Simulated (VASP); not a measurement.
These are PBE GGA, VASP's PBE PAW potentials (set 64) (plane waves; VASP 6.6.1) values and carry that method's errors.

The input files of a VASP run:

### KPOINTS
```
Regular mesh
0
Gamma
1 1 1
0 0 0
```

File POSCAR:
```
CuGa32As32
1
   11.5222104216     0.0000000000     0.0000000000
    0.0000000000    11.5222104216    -0.0000000000
   -0.0000000000    -0.0000000000    11.5222104216
Ga As Cu
32 32 1
Direct
  0.5000000000   0.0000000000   0.0000000000
  0.7500000000   0.2500000000   0.0000000000
  0.7500000000   0.0000000000   0.2500000000
  0.0000000000   0.0000000000   0.0000000000
  0.2500000000   0.2500000000   0.0000000000
  0.5000000000   0.5000000000   0.0000000000
  0.7500000000   0.7500000000   0.0000000000
  0.2500000000   0.0000000000   0.2500000000
  0.4978500000   0.2461890000   0.2537800000
  0.7500000000   0.5000000000   0.2500000000
  0.5000000000   0.0000000000   0.5000000000
  0.7500000000   0.2500000000   0.5000000000
  0.7500000000   0.0000000000   0.7500000000
  0.0000000000   0.5000000000   0.0000000000
  0.2500000000   0.7500000000   0.0000000000
  0.0000000000   0.2500000000   0.2500000000
  0.2472500000   0.5019850000   0.2510400000
  0.5000000000   0.7500000000   0.2500000000
  0.0000000000   0.0000000000   0.5000000000
  0.2535140000   0.2492940000   0.5004610000
  0.4995300000   0.4975620000   0.5034130000
  0.7500000000   0.7500000000   0.5000000000
  0.2500000000   0.0000000000   0.7500000000
  0.5000000000   0.2500000000   0.7500000000
  0.7500000000   0.5000000000   0.7500000000
  0.0000000000   0.7500000000   0.2500000000
  0.0000000000   0.5000000000   0.5000000000
  0.2500000000   0.7500000000   0.5000000000
  0.0000000000   0.2500000000   0.7500000000
  0.2500000000   0.5000000000   0.7500000000
  0.5000000000   0.7500000000   0.7500000000
  0.0000000000   0.7500000000   0.7500000000
  0.6250000000   0.1250000000   0.1250000000
  0.8750000000   0.3750000000   0.1250000000
  0.8750000000   0.1250000000   0.3750000000
  0.1250000000   0.1250000000   0.1250000000
  0.3740060000   0.3735440000   0.1251170000
  0.6250000000   0.6250000000   0.1250000000
  0.8750000000   0.8750000000   0.1250000000
  0.3712470000   0.1208580000   0.3719240000
  0.6254130000   0.3791350000   0.3785160000
  0.8750000000   0.6250000000   0.3750000000
  0.6250000000   0.1250000000   0.6250000000
  0.8750000000   0.3750000000   0.6250000000
  0.8750000000   0.1250000000   0.8750000000
  0.1250000000   0.6250000000   0.1250000000
  0.3750000000   0.8750000000   0.1250000000
  0.1260410000   0.3729240000   0.3765470000
  0.3759360000   0.6266890000   0.3753570000
  0.6250000000   0.8750000000   0.3750000000
  0.1250000000   0.1250000000   0.6250000000
  0.3760740000   0.3791450000   0.6264650000
  0.6250000000   0.6250000000   0.6250000000
  0.8750000000   0.8750000000   0.6250000000
  0.3750000000   0.1250000000   0.8750000000
  0.6250000000   0.3750000000   0.8750000000
  0.8750000000   0.6250000000   0.8750000000
  0.1250000000   0.8750000000   0.3750000000
  0.1250000000   0.6250000000   0.6250000000
  0.3750000000   0.8750000000   0.6250000000
  0.1250000000   0.3750000000   0.8750000000
  0.3750000000   0.6250000000   0.8750000000
  0.6250000000   0.8750000000   0.8750000000
  0.1250000000   0.8750000000   0.8750000000
  0.3760840000   0.3774530000   0.3753870000
```

INCAR:
```
! general
SYSTEM  = CuGa32As32
PREC    = Normal
ENCUT   = 400   ! plane-wave cut-off (eV)
LREAL   = Auto   ! projection in real space or not
LASPH   = .True.   ! aspherical one-centre terms
ISYM    = 0
NELECT  = 270.0

! electronic loop
EDIFF   = 1E-5   ! SCF stop (eV)
NELM    = 100   ! most electronic steps
NELMIN  = 4
ALGO    = Fast   ! Davidson, then RMM-DIIS
LMAXMIX = 4

! smearing
ISMEAR  = 0   ! Gaussian
SIGMA   = 0.05

! functional
GGA     = PE

! ions
IBRION  = 2
NSW     = 60   ! most ionic steps
ISIF    = 2
EDIFFG  = -0.03   ! ionic stop

! output
LWAVE   = .True.
LCHARG  = .False.
```

POTCAR, in this order: Ga As Cu (PBE.64 set). Program: vasp_gam.

The resulting files:

### OSZICAR
```
...
DAV:   2     0.112967074638E-01   -0.17346E+04   -0.16016E+04   408   0.223E+02
DAV:   3    -0.246721378634E+03   -0.24673E+03   -0.23701E+03   424   0.911E+01
DAV:   4    -0.259471546862E+03   -0.12750E+02   -0.12464E+02   400   0.268E+01
DAV:   5    -0.260062840387E+03   -0.59129E+00   -0.58417E+00   432   0.480E+00    0.231E+01
RMM:   6    -0.254864738509E+03    0.51981E+01   -0.36863E+01   367   0.173E+01    0.145E+01
RMM:   7    -0.252507125924E+03    0.23576E+01   -0.22075E+01   411   0.138E+01    0.890E+00
RMM:   8    -0.252547027551E+03   -0.39902E-01   -0.55559E+00   404   0.455E+00    0.225E+00
RMM:   9    -0.252440348937E+03    0.10668E+00   -0.11547E+00   351   0.214E+00    0.711E-01
RMM:  10    -0.252434764347E+03    0.55846E-02   -0.18413E-01   424   0.127E+00    0.432E-01
RMM:  11    -0.252432559211E+03    0.22051E-02   -0.69798E-02   391   0.396E-01    0.213E-01
RMM:  12    -0.252435524814E+03   -0.29656E-02   -0.11621E-02   385   0.226E-01    0.376E-02
RMM:  13    -0.252435858169E+03   -0.33335E-03   -0.33151E-03   430   0.116E-01    0.269E-02
RMM:  14    -0.252435911597E+03   -0.53428E-04   -0.68315E-04   366   0.420E-02    0.150E-02
RMM:  15    -0.252435922068E+03   -0.10472E-04   -0.13244E-04   298   0.233E-02    0.621E-03
RMM:  16    -0.252435926351E+03   -0.42822E-05   -0.43990E-05   237   0.171E-02
   1 F= -.25243593E+03 E0= -.25241828E+03  d E =-.252436E+03
       N       E                     dE             d eps       ncg     rms          rms(c)
DAV:   1    -0.252548274570E+03   -0.11235E+00   -0.30577E+00   384   0.331E+00    0.662E-01
RMM:   2    -0.252565977618E+03   -0.17703E-01   -0.22614E-01   391   0.107E+00    0.236E-01
RMM:   3    -0.252569646632E+03   -0.36690E-02   -0.47021E-02   437   0.570E-01    0.193E-01
RMM:   4    -0.252569817919E+03   -0.17129E-03   -0.87992E-03   420   0.228E-01    0.120E-01
RMM:   5    -0.252569738555E+03    0.79364E-04   -0.27871E-03   365   0.884E-02    0.386E-02
RMM:   6    -0.252569786095E+03   -0.47540E-04   -0.51906E-04   421   0.457E-02    0.202E-02
RMM:   7    -0.252569778813E+03    0.72818E-05   -0.10952E-04   317   0.235E-02    0.812E-03
RMM:   8    -0.252569780460E+03   -0.16472E-05   -0.18647E-05   216   0.116E-02
   2 F= -.25256978E+03 E0= -.25255467E+03  d E =-.133854E+00
       N       E                     dE             d eps       ncg     rms          rms(c)
DAV:   1    -0.252582876502E+03   -0.13098E-01   -0.92807E-01   368   0.181E+00    0.361E-01
RMM:   2    -0.252588051512E+03   -0.51750E-02   -0.66903E-02   396   0.585E-01    0.125E-01
RMM:   3    -0.252588988983E+03   -0.93747E-03   -0.12411E-02   434   0.288E-01    0.965E-02
RMM:   4    -0.252589015798E+03   -0.26815E-04   -0.21707E-03   403   0.121E-01    0.576E-02
RMM:   5    -0.252588998352E+03    0.17446E-04   -0.77697E-04   365   0.487E-02    0.170E-02
RMM:   6    -0.252589009485E+03   -0.11133E-04   -0.12693E-04   324   0.249E-02    0.104E-02
RMM:   7    -0.252589008480E+03    0.10052E-05   -0.26004E-05   225   0.163E-02
   3 F= -.25258901E+03 E0= -.25257518E+03  d E =-.153082E+00
       N       E                     dE             d eps       ncg     rms          rms(c)
DAV:   1    -0.252609267981E+03   -0.20258E-01   -0.69971E-01   352   0.151E+00    0.289E-01
RMM:   2    -0.252612858040E+03   -0.35901E-02   -0.44752E-02   388   0.488E-01    0.107E-01
RMM:   3    -0.252613834983E+03   -0.97694E-03   -0.11900E-02   442   0.274E-01    0.821E-02
RMM:   4    -0.252613836021E+03   -0.10376E-05   -0.14579E-03   391   0.999E-02    0.506E-02
RMM:   5    -0.252613793266E+03    0.42755E-04   -0.61816E-04   349   0.439E-02    0.132E-02
RMM:   6    -0.252613802775E+03   -0.95095E-05   -0.10076E-04   308   0.235E-02    0.103E-02
RMM:   7    -0.252613798305E+03    0.44704E-05   -0.32275E-05   230   0.167E-02
   4 F= -.25261380E+03 E0= -.25260092E+03  d E =-.247898E-01
       N       E                     dE             d eps       ncg     rms          rms(c)
DAV:   1    -0.252615484566E+03   -0.16818E-02   -0.15900E+00   336   0.228E+00    0.436E-01
RMM:   2    -0.252623631429E+03   -0.81469E-02   -0.10172E-01   388   0.739E-01    0.163E-01
RMM:   3    -0.252625911044E+03   -0.22796E-02   -0.27895E-02   434   0.416E-01    0.126E-01
RMM:   4    -0.252625925438E+03   -0.14394E-04   -0.35146E-03   418   0.151E-01    0.780E-02
RMM:   5    -0.252625824104E+03    0.10133E-03   -0.14180E-03   349   0.591E-02    0.205E-02
RMM:   6    -0.252625846268E+03   -0.22165E-04   -0.22793E-04   377   0.319E-02    0.162E-02
RMM:   7    -0.252625834828E+03    0.11440E-04   -0.80874E-05   282   0.233E-02    0.817E-03
RMM:   8    -0.252625835177E+03   -0.34848E-06   -0.13317E-05   206   0.128E-02
   5 F= -.25262584E+03 E0= -.25261441E+03  d E =-.368267E-01
       N       E                     dE             d eps       ncg     rms          rms(c)
DAV:   1    -0.252635904381E+03   -0.10070E-01   -0.45097E-01   336   0.127E+00    0.239E-01
RMM:   2    -0.252637889337E+03   -0.19850E-02   -0.27423E-02   387   0.406E-01    0.946E-02
RMM:   3    -0.252638390480E+03   -0.50114E-03   -0.69569E-03   441   0.229E-01    0.752E-02
RMM:   4    -0.252638410686E+03   -0.20206E-04   -0.13395E-03   388   0.831E-02    0.429E-02
RMM:   5    -0.252638389100E+03    0.21585E-04   -0.35302E-04   346   0.363E-02    0.113E-02
RMM:   6    -0.252638396195E+03   -0.70942E-05   -0.75427E-05   282   0.234E-02
   6 F= -.25263840E+03 E0= -.25262716E+03  d E =-.125610E-01
       N       E                     dE             d eps       ncg     rms          rms(c)
DAV:   1    -0.252639506523E+03   -0.11174E-02   -0.22091E-01   368   0.887E-01    0.170E-01
RMM:   2    -0.252640513742E+03   -0.10072E-02   -0.13909E-02   387   0.291E-01    0.679E-02
RMM:   3    -0.252640782429E+03   -0.26869E-03   -0.36868E-03   440   0.166E-01    0.544E-02
RMM:   4    -0.252640795504E+03   -0.13075E-04   -0.71737E-04   363   0.602E-02    0.313E-02
RMM:   5    -0.252640782658E+03    0.12846E-04   -0.17768E-04   343   0.276E-02    0.840E-03
RMM:   6    -0.252640786703E+03   -0.40455E-05   -0.40341E-05   238   0.169E-02
   7 F= -.25264079E+03 E0= -.25262965E+03  d E =-.149515E-01
       N       E                     dE             d eps       ncg     rms          rms(c)
DAV:   1    -0.252643397285E+03   -0.26146E-02   -0.19778E-01   336   0.843E-01    0.140E-01
RMM:   2    -0.252644278750E+03   -0.88146E-03   -0.10977E-02   407   0.236E-01    0.444E-02
RMM:   3    -0.252644486899E+03   -0.20815E-03   -0.22898E-03   433   0.959E-02    0.320E-02
RMM:   4    -0.252644495238E+03   -0.83397E-05   -0.23303E-04   334   0.424E-02    0.220E-02
RMM:   5    -0.252644490022E+03    0.52163E-05   -0.76962E-05   297   0.290E-02
   8 F= -.25264449E+03 E0= -.25263297E+03  d E =-.370332E-02
       N       E                     dE             d eps       ncg     rms          rms(c)
DAV:   1    -0.252644627902E+03   -0.13266E-03   -0.29281E-02   384   0.327E-01    0.564E-02
RMM:   2    -0.252644765062E+03   -0.13716E-03   -0.17428E-03   400   0.100E-01    0.209E-02
RMM:   3    -0.252644798626E+03   -0.33563E-04   -0.39783E-04   371   0.507E-02    0.160E-02
RMM:   4    -0.252644801765E+03   -0.31397E-05   -0.76217E-05   260   0.268E-02
   9 F= -.25264480E+03 E0= -.25263310E+03  d E =-.401506E-02
       N       E                     dE             d eps       ncg     rms          rms(c)
DAV:   1    -0.252645974305E+03   -0.11757E-02   -0.74442E-02   336   0.521E-01    0.887E-02
RMM:   2    -0.252646264099E+03   -0.28979E-03   -0.37773E-03   392   0.148E-01    0.332E-02
RMM:   3    -0.252646343832E+03   -0.79732E-04   -0.90685E-04   431   0.720E-02    0.243E-02
RMM:   4    -0.252646345011E+03   -0.11796E-05   -0.11039E-04   278   0.331E-02    0.162E-02
RMM:   5    -0.252646342739E+03    0.22718E-05   -0.46653E-05   243   0.186E-02
  10 F= -.25264634E+03 E0= -.25263479E+03  d E =-.154097E-02
```

File OUTCAR:
```
------------------------ aborting loop because EDIFF is reached ----------------------------------------
  FORCE on cell =-STRESS in cart. coord.  units (eV):
  Direction    XX          YY          ZZ          XY          YZ          ZX
  --------------------------------------------------------------------------------------
  Total       46.2816236     46.3139319     46.3001040      0.0413201      0.0231002      0.1338236
  in kB       48.4743241     48.5081630     48.4936801      0.0432778      0.0241946      0.1401638
  external PRESSURE =      48.4920557 kB  Pullay stress =       0.0000000 kB
  volume of cell :     1529.70
      direct lattice vectors                 reciprocal lattice vectors
    11.522210422  0.000000000  0.000000000     0.086788903  0.000000000  0.000000000
     0.000000000 11.522210422  0.000000000     0.000000000  0.086788903  0.000000000
     0.000000000  0.000000000 11.522210422     0.000000000  0.000000000  0.086788903
  FREE ENERGIE OF THE ION-ELECTRON SYSTEM (eV)
  ---------------------------------------------------
  free  energy   TOTEN  =      -252.6463427395 eV

  energy  without entropy=     -252.6232426713  energy(sigma->0) =     -252.63479271

 reached required accuracy - stopping structural energy minimisation
```
(Selected blocks of OUTCAR.)

File CONTCAR:
```
CuGa32As32
   1.00000000000000
    11.5222104216000005    0.0000000000000000    0.0000000000000000
     0.0000000000000000   11.5222104216000005    0.0000000000000000
     0.0000000000000000    0.0000000000000000   11.5222104216000005
  Ga              As              Cu
    32    32     1
Direct
     0.5001879720663241    0.9987011023087505    0.9987790876587143
     0.7515826625104930    0.2498128937454461    0.9988919793353105
     0.7514736860795880    0.9986083383415045    0.2499302260660387
     0.9993847015380271    0.9995676993541177    0.9994614868114886
     0.2495001773927533    0.2493904103514143    0.9999603576600314
     0.5002168315594501    0.4998817306637815    0.0004796438728669
     0.7502889177242443    0.7503605223895754    0.9995569704057613
     0.2491944230557956    0.9991778541469752    0.2495295334639974
     0.5037362800910017    0.2454985340632319    0.2468141395756094
     0.7499222776964349    0.5003229806755880    0.2496440682659911
     0.5004141934794692    0.9990570867239054    0.5005194253595794
     0.7502322653905009    0.2494941287440256    0.5007637053538508
     0.7501755591463098    0.9996008948940328    0.7502949288697606
     0.9982126403606375    0.4998968068884926    0.9988216714570860
     0.2500532726712989    0.7514346500781952    0.9984459101638996
     0.9997512432490638    0.2492954227194452    0.2497601700442594
     0.2450160606345172    0.5046494288753718    0.2455314493079476
     0.5007033681013079    0.7501346395085211    0.2494433187141482
     0.9985883650458764    0.9988909000083033    0.5003320334633742
     0.2468302322068581    0.2460679838946454    0.5038492640007923
     0.5047986198201323    0.5048177369336379    0.5052483875045327
     0.7519485385236757    0.7514464258156619    0.5001174748028633
     0.2497728309772303    0.9986604404497900    0.7517257935964756
     0.5006001682375104    0.2495339937527742    0.7506352660239749
     0.7515226547761533    0.4999586283646879    0.7519502232094466
     0.9980279349780398    0.7513605090781448    0.2501264979999432
     0.9997350356137544    0.5000928767936055    0.5008379052009757
     0.2493433025862996    0.7503316505550833    0.5007250033103788
     0.9986080402352024    0.2497120532834768    0.7516585391245086
     0.2492146987541232    0.5003940535877439    0.7506436810944735
     0.5000098362213015    0.7514479833771336    0.7521282395333739
     0.9994497779824083    0.7505300273031348    0.7503998314792832
     0.6277978826921335    0.1223063489211456    0.1224761806384938
     0.8749549196279809    0.3749239162019215    0.1244734630380462
     0.8749148486783189    0.1241603835863038    0.3751317652204141
     0.1245016040719411    0.1244100010073270    0.1246211842564751
     0.3747007907895112    0.3747899465623572    0.1262317416015220
     0.6253976097333784    0.6252816481318551    0.1245093998362701
     0.8748609259384242    0.8749803897870336    0.1249218356130237
     0.3748281176181856    0.1248544669619707    0.3751806184925858
     0.6241755208201069    0.3750883336900631    0.3754162811407387
     0.8749894509228240    0.6254402651668420    0.3751144034279453
     0.6252227509611651    0.1244427332025434    0.6253736010257872
     0.8749624902177829    0.3748505221658018    0.6262107980877375
     0.8748162733048738    0.1248132302649026    0.8749885205902074
     0.1215170633366888    0.6283402045305763    0.1217816434311647
     0.3750021331597443    0.8748857523063197    0.1242086566030765
     0.1256668196987818    0.3749192280712572    0.3750850470629087
     0.3751002722400072    0.6242541831378324    0.3752430446347006
     0.6261391901719829    0.8748009530057509    0.3749910429084053
     0.1225047602239947    0.1224679886731504    0.6278173468008356
     0.3751614909819401    0.3752137256851674    0.6248191475500207
     0.6285406679898263    0.6285546753086604    0.6286985817415893
     0.8750928592300034    0.8751828160377370    0.6252225660677819
     0.3750237661846143    0.1241493742741698    0.8752099917464469
     0.6259140146526614    0.3748734292845281    0.8754865176283865
     0.8750806477405308    0.6251586170515109    0.8751503302767889
     0.1237810457504635    0.8748531670140965    0.3750754194421994
     0.1244125115741720    0.6253946118831886    0.6255558051854779
     0.3749129475777885    0.8748415189342321    0.6263065251972739
     0.1239685905465472    0.3749451149605889    0.8753616265106042
     0.3750118496559524    0.6254866020253396    0.8753443604662295
     0.6251229277200308    0.8751444932469991    0.8752181340254193
     0.1248472395142759    0.8749564478712260    0.8750403683195439
     0.3755244479675922    0.3778825233774025    0.3747348387011773
```

The cell is charged, with a uniform compensating background, so its total energy and pressure depend on the zero chosen for the potential: the pressure of about 48 kB is not a physical stress of the crystal. The supercell is sampled at Γ alone, which is coarse: total energies, pressure and levels can be off, energies of defects by several tenths of an eV.

The cell is a supercell with a defect, built from GaAs (zinc blende): Cu_i, charge -3. Interstitial Cu is a donor, and the added electrons fill levels of the host's conduction band, so this is not a bound charge state of the defect. The run is not spin-polarised, so no state with unpaired spins was tried.
